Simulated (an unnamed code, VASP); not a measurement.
# BaH2 in two plane-wave programs, part 2 of 2

Aim: how closely do two programs agree when they are given the same cell, functional and k mesh? The cell is generated by rule, not measured, and may not be a known phase. Of the first pair: The two relaxations start from unlike cells of this crystal (the structure described is the unnamed code's start), so only their ends are compared.

VASP 6.6.1 and the unnamed code.

So far: The structure; the unnamed code: relaxation of cell and atoms, PBE, pair 1; VASP: relaxation of cell and atoms, PBE, pair 1; Side by side; the unnamed code: relaxation of cell and atoms, PBE, pair 2.

### Step 6. VASP: relaxation of cell and atoms, PBE, pair 2

Level of this step: PBE; plane waves and PAW (Ba_sv, H); invented cell (VASP).

Its own start cell and the same functional and mesh now go to VASP, with its own data sets.

The input, INCAR:

```
SYSTEM = BaH2
PREC = Accurate
ENCUT = 500
EDIFF = 1E-07
NELM = 120
ISMEAR = 0
SIGMA = 0.01
LREAL = .FALSE.
ALGO = Normal
GGA = PE
NBANDS = 12
LORBIT = 11
LWAVE = .FALSE.
LCHARG = .FALSE.
ISIF = 3
IBRION = 2
NSW = 80
EDIFFG = -0.005
LASPH = .TRUE.
GGA_COMPAT = .FALSE.
NELMIN = 4
EFERMI = MIDGAP
KPAR = 2
```

The input, POSCAR:

```
BaH2
1.0
    4.2198381686      0.0000000000      0.0000000000
   -2.1099190843      3.6544873950      0.0000000000
    0.0000000000      0.0000000000      3.9927911640
Ba H
1 2
Direct
    0.0000000000      0.0000000000      0.9261765098
    0.3333332881      0.6666665762      0.4256896174
    0.6666667119      0.3333334238      0.9242627938
```

The input, KPOINTS:

```
Automatic mesh
0
Gamma
6 6 4
0 0 0
```

PAW data sets: Ba_sv and H (PBE family, release 64).

On the command line:

```
$ mpirun -np 2 vasp_std
```

Numbers of over 12 decimals in the logs are rounded to 6 here.

The program printed:

```text
[... set-up lines as in an earlier step ...]
 entering main loop
       N       E                     dE             d eps       ncg     rms          rms(c)
DAV:   1     0.499270384579E+02    0.49927E+02   -0.50108E+03   576   0.807E+02
DAV:   2    -0.704957863421E+01   -0.56977E+02   -0.54119E+02   696   0.152E+02
DAV:   3    -0.104175128344E+02   -0.33679E+01   -0.33532E+01   824   0.369E+01
DAV:   4    -0.105018145557E+02   -0.84302E-01   -0.84261E-01   764   0.510E+00
[...]
DAV:  13    -0.959873280369E+01   -0.84297E-07   -0.10950E-06   748   0.599E-03    0.128E-03
DAV:  14    -0.959873299451E+01   -0.19082E-06   -0.26546E-07   648   0.315E-03    0.387E-04
DAV:  15    -0.959873296802E+01    0.26485E-07   -0.22124E-08   372   0.914E-04
   1 F= -.95987330E+01 E0= -.95987330E+01  d E =-.959873E+01
[...]
N       E                     dE             d eps       ncg     rms          rms(c)
DAV:   1    -0.959874706102E+01   -0.14067E-04   -0.47396E-04   580   0.136E-01    0.111E-02
DAV:   2    -0.959874235844E+01    0.47026E-05   -0.83841E-06   716   0.201E-02    0.653E-03
DAV:   3    -0.959873980259E+01    0.25558E-05   -0.74714E-06   728   0.179E-02    0.161E-03
DAV:   4    -0.959873987393E+01   -0.71341E-07   -0.34350E-07   644   0.338E-03
   2 F= -.95987399E+01 E0= -.95987399E+01  d E =-.690591E-05
 trial-energy change:   -0.000007  1 .order   -0.000007   -0.000009   -0.000005
 step:   2.6395(harm=  2.6395)  dis= 0.00017  next Energy=    -9.598744 (dE=-0.113E-04)
 reached required accuracy - stopping structural energy minimisation
```

OUTCAR, selected parts (step 6):

```text
  Total        0.0029327      0.0029327     -0.0137227      0.0000000      0.0000000      0.0000000
  in kB        0.0763154      0.0763154     -0.3571000      0.0000000      0.0000000      0.0000000
  external PRESSURE =      -0.0681564 kB  Pullay stress =       0.0000000 kB

 POSITION                                       TOTAL-FORCE (eV/Angst)
 -----------------------------------------------------------------------------------
     -0.00000     -0.00000      3.69677        -0.000000      0.000000     -0.001013
     -0.00000      2.43662      1.69912        -0.000000      0.000000     -0.000296
      2.11017      1.21831      3.68925         0.000000     -0.000000      0.001308
 -----------------------------------------------------------------------------------
    total drift:                               -0.000000      0.000003     -0.000043

  FREE ENERGIE OF THE ION-ELECTRON SYSTEM (eV)
  ---------------------------------------------------
  free  energy   TOTEN  =        -9.5987398739 eV

  energy  without entropy=       -9.5987398739  energy(sigma->0) =       -9.59873987

[... 2 parts as in an earlier step ...]

[... 2 further parts left out ...]
[key lines of the parts left out:]
E-fermi :   0.7285
```

The run keeps the 6 symmetry operations of its start, so it cannot find a distortion of lower symmetry.

### Step 7. Side by side

What differs besides the data sets and the points named for the pairs above, as far as they apply: fixed occupations in the unnamed code, narrow Gaussian smearing in VASP. Total energies have different zeros and are not compared.

Compared:

```
                                         quantity  unnamed  VASP  difference
                                      volume (Å³)   60.65  61.57     -1.49 %
edge a after relaxation, in the typed setting (Å)   4.200  4.220     -0.48 %
edge c after relaxation, in the typed setting (Å)   3.970  3.991     -0.54 %
```

Found at a tolerance of 0.01 Å, the end structures differ in symmetry: P-6m2 in the unnamed code, P3m1 in VASP; the atoms lie within 0.05 Å of each other, which can come from where the walks stopped or from unlike electronic states.

### Step 8. VASP: zone-centre phonons, PBE

Second derivatives magnify differences that forces hide, and they need a tight electronic threshold.

The input, INCAR:

```
SYSTEM = BaH2
PREC = Accurate
ENCUT = 500
EDIFF = 1E-08
NELM = 120
ISMEAR = 0
SIGMA = 0.01
LREAL = .FALSE.
ALGO = Normal
GGA = PE
NBANDS = 12
LORBIT = 11
LWAVE = .FALSE.
LCHARG = .FALSE.
ISIF = 2
IBRION = 8
LASPH = .TRUE.
GGA_COMPAT = .FALSE.
EFERMI = MIDGAP
KPAR = 2
```

The input, POSCAR:

```
BaH2
1.0
    4.2561083035      0.0000000000      0.0000000000
   -2.1280541517      3.6858979121      0.0000000000
    0.0000000000      0.0000000000      4.3138977816
Ba H
1 2
Direct
    0.0000000000      0.0000000000      0.0000000000
    0.3333333333      0.6666666667      0.2370893061
    0.6666666667      0.3333333333      0.7629106939
```

KPOINTS is that of step 6.

On the command line:

```
$ mpirun -np 2 vasp_std
```

The program printed:

```text
[... set-up lines as in an earlier step ...]
 entering main loop
       N       E                     dE             d eps       ncg     rms          rms(c)
DAV:   1     0.556578665193E+02    0.55658E+02   -0.48893E+03   576   0.805E+02
DAV:   2    -0.735964753609E+01   -0.63018E+02   -0.59632E+02   756   0.145E+02
DAV:   3    -0.104578347497E+02   -0.30982E+01   -0.30884E+01   752   0.355E+01
DAV:   4    -0.105212961638E+02   -0.63461E-01   -0.63438E-01   780   0.460E+00
[...]
DAV:  14    -0.948860024955E+01   -0.77072E-07   -0.58804E-08   680   0.157E-03    0.246E-04
DAV:  15    -0.948860027854E+01   -0.28997E-07   -0.41904E-09   584   0.435E-04    0.161E-04
DAV:  16    -0.948860028027E+01   -0.17230E-08   -0.63479E-10   388   0.132E-04
   1 F= -.94886003E+01 E0= -.94886003E+01  d E =0.000000E+00
 Linear response reoptimize wavefunctions to high precision
DAV:   1    -0.948860027926E+01    0.10008E-08   -0.10275E-10   456   0.663E-05
DAV:   2    -0.948860027929E+01   -0.22396E-10   -0.16238E-11   380   0.196E-05
 Linear response DOF=           4
 Linear response progress:
[...]
RMM:  12    -0.179502611720E-01    0.12422E-07    0.38678E-09  4365   0.925E-06    0.133E-06
RMM:  13    -0.179502769366E-01   -0.15765E-07    0.12672E-09  3924   0.450E-06    0.371E-07
RMM:  14    -0.179502778762E-01   -0.93961E-09    0.88093E-10  3348   0.236E-06    0.842E-08
 first order change of Fermi-energy   0.13215E-04
 force on displaced ion       2 direction 1 :  -1.833  -0.000  -0.000
 Linear response progress:
  Degree of freedom:   4/  4
       N       E                     dE             d eps       ncg     rms          rms(c)
RMM:   1    -0.168282351010E-01   -0.16828E-01   -0.10531E-02  1097   0.433E-01
RMM:   2    -0.165957074832E-01    0.23253E-03   -0.37578E-04  1064   0.892E-02    0.860E-02
RMM:   3    -0.169876474179E-01   -0.39194E-03   -0.10492E-04  1038   0.418E-02    0.485E-02
RMM:   4    -0.178201098828E-01   -0.83246E-03   -0.13417E-04   983   0.484E-02    0.457E-03
[...]
RMM:  10    -0.178706178165E-01    0.10856E-06   -0.34366E-09  1247   0.576E-05    0.527E-06
RMM:  11    -0.178706438058E-01   -0.25989E-07    0.75026E-11  1255   0.205E-05    0.218E-06
RMM:  12    -0.178706462138E-01   -0.24080E-08   -0.28007E-10  1184   0.984E-06    0.779E-07
 first order change of Fermi-energy   0.13414E+00
 force on displaced ion       2 direction 3 :   0.000  -0.000  -0.612
 Linear response finished
```

Hardware: 2 MPI ranks of Intel Xeon Platinum 8559C (Emerald Rapids), shared host.

From OUTCAR (step 8):

```text
  Total        0.1968229      0.1968229      0.0721906      0.0000000      0.0000000      0.0000000
  in kB        4.6597253      4.6597253      1.7090917      0.0000000      0.0000000      0.0000000
  external PRESSURE =       3.6761807 kB  Pullay stress =       0.0000000 kB

 POSITION                                       TOTAL-FORCE (eV/Angst)
 -----------------------------------------------------------------------------------
      0.00000      0.00000      0.00000         0.000000      0.000000      0.000000
     -0.00000      2.45727      1.02278         0.000000      0.000000      0.033433
      2.12805      1.22863      3.29112        -0.000000     -0.000000     -0.033433
 -----------------------------------------------------------------------------------
    total drift:                                0.000000     -0.000000      0.000000

[... 1 part as in an earlier step ...]

[... 1 further part left out ...]
```

### Step 9. The unnamed code: zone-centre phonons, PBE

The same cell, functional and mesh now go to the unnamed code, which takes its cutoff from its data sets.

The cell is taken from a series of runs on this material, whose earlier steps may have relaxed, scaled, displaced or heated it; both programs get it as it stands.

The input, input.yaml:

```yaml
crystal:
  lattice:
    - [4.2561083035, 0.0, 0.0]
    - [-2.1280541517, 3.6858979121, 0.0]
    - [0.0, 0.0, 4.3138977816]
  atoms:
    - { symbol: Ba, position: [0.0, 0.0, 0.0] }
    - { symbol: H, position: [0.3333333333, 0.6666666667, 0.2370893061] }
    - { symbol: H, position: [0.6666666667, 0.3333333333, 0.7629106939] }
kpoints:
  mp_grid: { grid: [6, 6, 4] }
hamiltonian:
  xc: pbe
scf:
  occupations: { method: fixed }
output:
  eigenvalues: true
phonons:
  method: dfpt
  qmesh: [3, 3, 2]
  temperatures: { t_max: 1000, t_step: 50 }
  qpath:
    path:
      - [[0.0, 0.0, 0.0], [0.5, 0.0, 0.0], [0.33333333, 0.33333333, 0.0], [0.0, 0.0, 0.0], [0.0, 0.0, 0.5], [0.5, 0.0, 0.5], [0.33333333, 0.33333333, 0.5], [0.0, 0.0, 0.5]]
      - [[0.5, 0.0, 0.5], [0.5, 0.0, 0.0]]
      - [[0.33333333, 0.33333333, 0.5], [0.33333333, 0.33333333, 0.0]]
    npoints: 10
  non_analytic_term:
    high_frequency_dielectric_tensor: [[4.0448, 0.0, 0.0], [0.0, 4.0448, 0.0], [0.0, 0.0, 3.8318]]
    born_effective_charges:
      - { species: Ba, tensor: [[2.4669, 0.0, 0.0], [0.0, 2.4669, 0.0], [0.0, 0.0, 2.2557]] }
      - { species: H, tensor: [[-1.2335, 0.0, 0.0], [0.0, -1.2335, 0.0], [0.0, 0.0, -1.1278]] }
      - { species: H, tensor: [[-1.2335, 0.0, 0.0], [0.0, -1.2335, 0.0], [0.0, 0.0, -1.1278]] }
    source: "zone-centre run at this cell"
```

On the command line:

```
$ dft run input.yaml --threads 4 --pin off --max-ram 7168MiB --backend cpu --events-out ev --progress --plain --runs-dir out
```

The program printed:

```text
[...]
largest difference from the sums on the solved wave vectors: F 1.86e-2 eV, S 2.42e-5 and C_V 4.87e-6 eV/K
  zero-point energy: 0.245209 eV/cell   skipped modes (ω ≤ 0): 348, of them read as no rigid motion or as one in doubt: 345 (7.167e-1 modes/cell left out, lowest -247.79 cm⁻¹)   left out of the sums: 7.97e-2 of the cell's modes: C_V's classical limit lies that fraction below 3 k_B per atom; for a crystal, a wire or a layer, F and S can be off by more, and a phonons.interpolated_qmesh denser along its periods is the remedy for the sampling
[key lines of the parts left out:]
SCF converged after 7 iterations
Free energy (F): -5982.167316 eV
Fermi energy:    4.059896 eV
```

It took 47 s on 4 threads of Arm Neoverse V2, shared host.

### Step 10. Differences

What differs besides the data sets and the points named for the pairs above, as far as they apply: VASP's run holds the zone centre alone. Total energies have different zeros and are not compared.

Both answers:

```
                                              quantity  unnamed   VASP  difference
optical mode 1 (imaginary, printed as negative) (cm⁻¹)  -247.8  -269.2       +21.4
                            optical mode 2 to 3 (cm⁻¹)   551.9   565.1     -2.34 %
                                 optical mode 4 (cm⁻¹)   625.5   635.7     -1.60 %
                            optical mode 5 to 6 (cm⁻¹)   801.0   825.8     -3.00 %
```

Modes are paired by rising frequency, not by their patterns, so a pair may set unlike modes beside each other; they are those without the splitting of longitudinal modes.

### Step 11. What came out

| Quantity | Value |
| --- | --- |
| difference in volume (relaxation of cell and atoms, PBE, pair 1) | 38 % |
| difference in volume (relaxation of cell and atoms, PBE, pair 2) | -1.5 % |
| r.m.s. difference of the optical zone-centre modes, each program's sorted by frequency (zone-centre phonons, PBE) | 19 cm⁻¹ |
| difference in optical mode 5 to 6 (zone-centre phonons, PBE) | -3.0 % |

The difference in volume is 38 % (relaxation of cell and atoms, PBE, pair 1), beyond the 1.2 % picked in this series as the mark of a large difference, as far as the stopping tolerances let one tell. The two walks of the relaxation of cell and atoms, PBE, pair 1 pair probably ended in different structures or states, so their differences don't measure the programs' agreement. What causes the difference of the relaxation of cell and atoms, PBE, pair 1 pair stays open here. What causes the difference of the relaxation of cell and atoms, PBE, pair 2 pair stays open here. Among the rows given in per cent, the largest difference of the zone-centre phonons, PBE pair is in optical mode 5 to 6, -3.0 %. What causes the difference of the zone-centre phonons, PBE pair stays open here. 4 further pairs of this series are not shown here. How closely two codes agree says nothing of how well the functional describes the real material.

[Lines on the potential files, build, host, timing and source positions are cut from VASP's logs without a mark.]

[Logs are printed without paths, hosts, clocks, repeated set-up lines and the standing remarks that a program may print on its own settings, such as how far it seeks lower states.]

[Hosts, paths, dates, database ids (printed as entryN), source tags and the programs' standing remarks are cut or masked in the printed files.]

[VASP runs that did not converge can be left out without a line of their own.]
